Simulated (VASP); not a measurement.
# TiAs (P4/mmm) in VASP: further runs, part 2 of 2

VASP 6.6.1. The steps go on from the part before.

## Step 3: Relaxation of cell and atoms, PBEsol, target pressure 5 GPa, at which the enthalpy is minimised

This run uses another cell than the first one, of 18.07 Å³/atom.

INCAR reads:

```
PREC     = Accurate       # precision mode
ENCUT    = 500            # plane-wave cutoff, eV
EDIFF    = 1E-7           # SCF threshold, eV
ISMEAR   = -1             # smearing method
SIGMA    = 0.05           # smearing width, eV
LREAL    = False          # projectors in reciprocal space
LASPH    = True           # aspherical terms in the spheres
NELM     = 120            # most SCF steps
ALGO     = Normal         # electronic algorithm
ISIF     = 3              # what is computed and relaxed
LWAVE    = False          # write WAVECAR
LCHARG   = False          # write CHGCAR
GGA      = PS             # functional
IBRION   = 2              # ionic algorithm
NSW      = 60             # ionic steps
EDIFFG   = -0.01          # ionic threshold
PSTRESS  = 50.0         
GGA_COMPAT= False        
NELMIN   = 4
```

KPOINTS reads:

```
Automatic mesh
0
Gamma
  8 8 9
```

POSCAR reads:

```
TiAs
1.0
    3.5863300000      0.0000000000      0.0000000000
    0.0000000000      3.5863300000      0.0000000000
    0.0000000000      0.0000000000      2.8093200000
Ti As
1 1
Direct
    0.0000000000      0.0000000000      0.0000000000
    0.5000000000      0.5000000000      0.0000000000
```

Potentials or basis: VASP PAW PBE potentials, release 64 (Ti_sv, As).

Command:

```
$ cat potpaw_PBE.64/Ti_sv/POTCAR potpaw_PBE.64/As/POTCAR > POTCAR
$ mpirun -np 1 vasp_std > vasp.out
```

OUTCAR:

```text
PREC = Accurate
   ENCUT = 500
   EDIFF = 1E-7
   ISMEAR = -1
   LREAL = False
   LASPH = True
   NELM = 120
   ISIF = 3
   GGA = PS
   IBRION = 2
   NSW = 60
   EDIFFG = -0.01
   PSTRESS = 50.0
   NELMIN = 4

 ion  position               nearest neighbor table
   1  0.000  0.000  0.000-   2 2.54   2 2.54   2 2.54   2 2.54
   2  0.500  0.500  0.000-   1 2.54   1 2.54   1 2.54   1 2.54

  LATTYP: Found a simple tetragonal cell.
 ALAT       =     3.5863300000
 C/A-ratio  =     0.7833411872

  Lattice vectors:

 A1 = (   3.5863300000,   0.0000000000,   0.0000000000)
 A2 = (   0.0000000000,   3.5863300000,   0.0000000000)
 A3 = (   0.0000000000,   0.0000000000,   2.8093200000)

Analysis of symmetry for initial positions (statically):
=====================================================================
 Subroutine PRICEL returns:
 Original cell was already a primitive cell.

 Routine SETGRP: Setting up the symmetry group for a
 simple tetragonal supercell.

 Subroutine GETGRP returns: Found 16 space group operations
 (whereof 16 operations were pure point group operations)
 out of a pool of 16 trial point group operations.

The static configuration has the point symmetry D_4h.

Analysis of symmetry for dynamics (positions and initial velocities):
=====================================================================
 Subroutine PRICEL returns:
 Original cell was already a primitive cell.

 Routine SETGRP: Setting up the symmetry group for a
 simple tetragonal supercell.

 Subroutine GETGRP returns: Found 16 space group operations
 (whereof 16 operations were pure point group operations)
 out of a pool of 16 trial point group operations.

The dynamic configuration has the point symmetry D_4h.

 Subroutine INISYM returns: Found 16 space group operations
 (whereof 16 operations are pure point group operations),
 and found     1 'primitive' translations

----------------------------------------------------------------------------------------

                                     Primitive cell

  volume of cell :      36.1328

  direct lattice vectors                    reciprocal lattice vectors
     3.586330000  0.000000000  0.000000000     0.278836582  0.000000000  0.000000000
     0.000000000  3.586330000  0.000000000     0.000000000  0.278836582  0.000000000
     0.000000000  0.000000000  2.809320000     0.000000000  0.000000000  0.355958025

  length of vectors
     3.586330000  3.586330000  2.809320000     0.278836582  0.278836582  0.355958025

  position of ions in fractional coordinates (direct lattice)
     0.000000000  0.000000000  0.000000000
     0.500000000  0.500000000  0.000000000

  ion indices of the primitive-cell ions
   primitive index   ion index
                 1           1
                 2           2

[... 54 lines left out ...]
   number of dos      NEDOS =    301   number of ions     NIONS =      2
   total plane-waves  NPLWV =  15680
   dimension x,y,z NGX =    28 NGY =   28 NGZ =   20
   dimension x,y,z NGXF=    56 NGYF=   56 NGZF=   40
   ions per type =               1   1
   NGX,Y,Z   is equivalent  to a cutoff of  12.98, 12.98, 11.84 a.u.
   NGXF,Y,Z  is equivalent  to a cutoff of  25.96, 25.96, 23.67 a.u.
 SYSTEM =  unknown system
   PREC   = accura    normal or accurate (medium, high low for compatibility)
   ISTART =      0    job   : 0-new  1-cont  2-samecut
   ICHARG =      2    charge: 1-file 2-atom 10-const
   ISPIN  =      1    spin polarized calculation?
   LNONCOLLINEAR =      F non collinear calculations
   LSORBIT =      F    spin-orbit coupling
   LASPH  =      T    aspherical Exc in radial PAW
   ENCUT  =  500.0 eV  36.75 Ry    6.06 a.u.   6.54  6.54  5.12*2*pi/ulx,y,z
   NELM   =    120;   NELMIN=  4; NELMDL= -5     # of ELM steps
   EDIFF  = 0.1E-06   stopping-criterion for ELM
   LREAL  =      F    real-space projection
   EDIFFG = -.1E-01   stopping-criterion for IOM
   NSW    =     60    number of steps for IOM
   IBRION =      2    ionic relax: 0-MD 1-quasi-New 2-CG
   NFREE  =      1    steps in history (QN), initial steepest desc. (CG)
   ISIF   =      3    stress and relaxation
   ISYM   =      2    0-nonsym 1-usesym 2-fastsym
   POTIM  = 0.5000    time-step for ionic-motion
   TEBEG  =    0.0;   TEEND  =   0.0 temperature during run
   PSTRESS=   50.0 pullay stress
   NELECT =      17.0000    total number of electrons
   NUPDOWN=      -1.0000    fix difference up-down
   EMIN   =  10.00;   EMAX   =-10.00  energy-range for DOS
   EFERMI =   0.00;   METHOD = LEGACY
   ISMEAR =    -1;   SIGMA  =   0.05  broadening in eV -4-tet -1-fermi 0-gaus
   EFERMI_NEDOS =   21; number of points for ismear=-14 and -15
   IALGO  =     38    algorithm
   IMIX   =      4    mixing-type and parameters
     AMIX     =   0.40;   BMIX     =  1.00
     AMIX_MAG =   1.60;   BMIX_MAG =  1.00
  volume/ion in A,a.u.               =      18.07       121.92
  Fermi-wavevector in a.u.,A,eV,Ry     =   1.273280  2.406150 22.058334  1.621242
  Thomas-Fermi vector in A             =   2.406112
   LORBIT       =      0    0 simple, 1 ext, 2 COOP (PROOUT), +10 PAW based schemes
   GGA     = PS    functional components
   LHFCALC =     F    Hartree Fock is set to
   AEXX    =    0.0000 exact exchange contribution
   IVDW    =     0    specifies the selected vdW correction
   LEPSILON=     F    determine dielectric tensor
   LRPA    =     F    only Hartree local field effects (RPA)
 conjugate gradient relaxation of ions
 non-spin polarized calculation
  energy-cutoff  :      500.00
  volume of cell :       36.13
 maximum number of plane-waves:       938
 NGX is ok and might be reduce to    28
   NGX = 13   NGY = 13   NGZ = 11

--------------------------------------- Ionic step        1  -------------------------------------------

 number of electron      17.0000000 magnetization

 Free energy of the ion-electron system (eV)
  ---------------------------------------------------
  ext. energy  EPLUGINS =         0.00000000
  ---------------------------------------------------
  free energy    TOTEN  =       -13.96680653 eV

  energy without entropy =      -13.94673821  energy(sigma->0) =      -13.95677237

------------------------ aborting loop because EDIFF is reached ----------------------------------------

  FORCE on cell =-STRESS in cart. coord.  units (eV):
  Direction    XX          YY          ZZ          XY          YZ          ZX
  --------------------------------------------------------------------------------------
  -------------------------------------------------------------------------------------
  Total       -0.0697728     -0.0697728      0.6432897      0.0000000      0.0000000      0.0000000
  in kB       -3.0938207     -3.0938207     28.5243313      0.0000000      0.0000000      0.0000000
  external PRESSURE =     -42.5544367 kB  Pullay stress =      50.0000000 kB
[... 139 lines left out ...]
--------------------------------------- Ionic step        5  -------------------------------------------

 number of electron      17.0000002 magnetization

 Free energy of the ion-electron system (eV)
  ---------------------------------------------------
  ext. energy  EPLUGINS =         0.00000000
  ---------------------------------------------------
  free energy    TOTEN  =       -13.94605634 eV

  energy without entropy =      -13.92689798  energy(sigma->0) =      -13.93647716

 E-fermi :   7.8570     XC(G=0): -11.2874

 val. band max:        7.8549880163   @ k =   0.2500   0.0000   0.4444
 cond. band min:       7.8605276906   @ k =   0.5000   0.2500   0.4444
 fundamental gap:      0.0055396744
 Fermi energy:         7.8569801481

 k-point     1 :       0.0000    0.0000    0.0000
  band No.  band energies     occupation
      1     -48.9985      2.00000
      2     -25.4453      2.00000
      3     -25.4453      2.00000
      4     -24.9863      2.00000
      5      -5.6809      2.00000
      6       5.9928      2.00000
      7       6.2246      2.00000
      8       6.5458      2.00000
      9       6.5458      2.00000
     10       8.1523      0.00543
     11      10.0537      0.00000
     12      10.0537      0.00000
[... 331 lines left out ...]
 k-point    24 :       0.5000    0.1250    0.1111
  band No.  band energies     occupation
      1     -48.9858      2.00000
      2     -25.5122      2.00000
      3     -25.4350      2.00000
      4     -25.0440      2.00000
      5      -4.1776      2.00000
      6       1.5936      2.00000
      7       4.2875      2.00000
      8       6.8703      2.00000
      9       8.4125      0.00003
     10       9.3391      0.00000
     11       9.6713      0.00000
     12      11.4063      0.00000

 [... further k-points ...]

------------------------ aborting loop because EDIFF is reached ----------------------------------------

  FORCE on cell =-STRESS in cart. coord.  units (eV):
  Direction    XX          YY          ZZ          XY          YZ          ZX
  --------------------------------------------------------------------------------------
  -------------------------------------------------------------------------------------
  Total        1.1003528      1.1003528      1.0957890      0.0000000      0.0000000      0.0000000
  in kB       50.5298794     50.5298794     50.3203054      0.0000000      0.0000000      0.0000000
  external PRESSURE =       0.4600214 kB  Pullay stress =      50.0000000 kB
[... 21 lines left out ...]
  energy  without entropy=      -13.9268979850  energy(sigma->0) =      -13.93647716

  enthalpy is  TOTEN    =       -12.8572423711 eV   P V=        1.0888139641

 reached required accuracy - stopping structural energy minimisation
```

It took 1.9 min on 1 thread of Intel Xeon (Emerald Rapids), shared host; peak memory 0.17 GiB.

What came out:

```
Free energy                                                : -13.9461 eV
Relaxed volume                                             : 17.44 Å³/atom
Relaxed cell                                               : a = 3.539 Å, b = 3.539 Å, c = 2.786 Å, α = 90.00°, β = 90.00°, γ = 90.00°
Space group after relaxing (to 0.1 Å)                      : P4/mmm (No. 123)
Energy change on relaxing (the run minimises the enthalpy) : +10.4 meV/atom
Ionic steps                                                : 5
Pressure after relaxing                                    : 5.0 GPa
Band gap on the k mesh                                     : zero (an odd number of electrons rules out a gap without spin polarisation)
```

The path:
```tsv
step	energy change (eV)	largest force (eV/Å)	pressure (GPa)	volume (Å³)
1	0.0000	0.0000	0.74	36.13
2	0.0838	0.0000	10.44	33.68
3	0.0181	0.0000	4.85	34.98
4	0.0188	0.0000	4.93	34.96
5	0.0208	0.0000	5.05	34.89
```

Final structure:
```xyz
2
Lattice="3.5387 0.0000 0.0000 0.0000 3.5387 0.0000 0.0000 0.0000 2.7862" Properties=species:S:1:pos:R:3 pbc="T T T"
Ti    0.0000    0.0000    0.0000
As    1.7693    1.7693    2.7862
```

Caveat: the cell is relaxed towards a set pressure, so the run minimises the enthalpy, not the energy; the PAW data sets were made with another functional, which shifts forces and pressure a little; an odd number of electrons without spin polarisation forces a metal; a magnetic or distorted state may lie lower.

## Step 4: Single point, PBE

This run uses another cell than the first one, of 18.07 Å³/atom.

INCAR reads:

```
SYSTEM = TiAs
ALGO = Normal
EDIFF = 1E-6
ENCUT = 500
GGA = PE
GGA_COMPAT = .False.
ISIF = 2
ISMEAR = 0
LASPH = .True.
LCHARG = .False.
LREAL = .False.
LWAVE = .False.
NBANDS = 16
NELM = 120
PREC = Accurate
SIGMA = 0.028999999999999998
```

KPOINTS reads:

```
k-points
0
Gamma
  8 8 9
  0 0 0
```

POSCAR is that of step 3.

Command:

```
$ cat potpaw_PBE.64/Ti_sv/POTCAR potpaw_PBE.64/As/POTCAR > POTCAR
$ mpirun -np 1 vasp_std > vasp.out
```

Wall time 45 s (1 thread of Intel Xeon 8481C, shared host); peak memory 0.17 GiB.

Results (log left out):

| Quantity | Value |
| --- | --- |
| Free energy | -12.9415 eV |
| Pressure | 5.1 GPa |
| Band gap on the k mesh | zero (an odd number of electrons rules out a gap without spin polarisation) |

Stress tensor (GPa, compression positive):
```
4.32 0.00 0.00
0.00 4.32 0.00
0.00 0.00 6.65
```

Levels at points of the mesh, in eV from the Fermi level:
| k point | band 6 | band 7 | band 8 | band 9 | band 10 | band 11 |
| --- | --- | --- | --- | --- | --- | --- |
| (0.00, 0.00, 0.00) | -1.75 | -1.63 | -1.39 | -1.39 | 0.23 | 2.10 |
| (0.50, 0.00, 0.00) | -6.53 | -3.42 | -1.29 | 1.20 | 1.31 | 2.15 |
| (0.50, 0.50, 0.00) | -4.74 | -4.74 | -1.45 | 1.56 | 1.77 | 1.77 |

Caveat: the cell stands under pressure; an odd number of electrons without spin polarisation forces a metal; a magnetic or distorted state may lie lower.

## Step 5: Overview

```csv
task,level,cell,smearing,gap on the mesh (eV),pressure (GPa)
single point,RPBE,"a = 3.655, b = 3.655, c = 2.936 Å, 2 atoms",fermi-dirac 0.05 eV,none,0.1
relaxation of cell and atoms,PBEsol,"relaxed to 5 GPa from a = 3.586, b = 3.586, c = 2.809 Å, 2 atoms",fermi-dirac 0.05 eV,none,5.0
single point,PBE,"a = 3.586, b = 3.586, c = 2.809 Å, 2 atoms",gaussian 0.029 eV,none,5.1
```

Alike in all rows: potentials or basis VASP PAW PBE potentials, release 64 (Ti_sv, As); no spin polarisation; k mesh 8 × 8 × 9; cutoff (eV) 500.

Caveats: an odd number of electrons without spin polarisation forces a metal; a magnetic or distorted state may lie lower; the PAW data sets were made with another functional, which shifts forces and pressure a little (at least some runs); the cell is relaxed towards a set pressure, so the run minimises the enthalpy, not the energy (at least some runs); the cell stands under pressure (at least some runs).

Total energies depend on the potentials used, so only differences within one code and one set of settings carry meaning.

The gap in the log of VASP goes by the Fermi energy; the results here count the filled bands.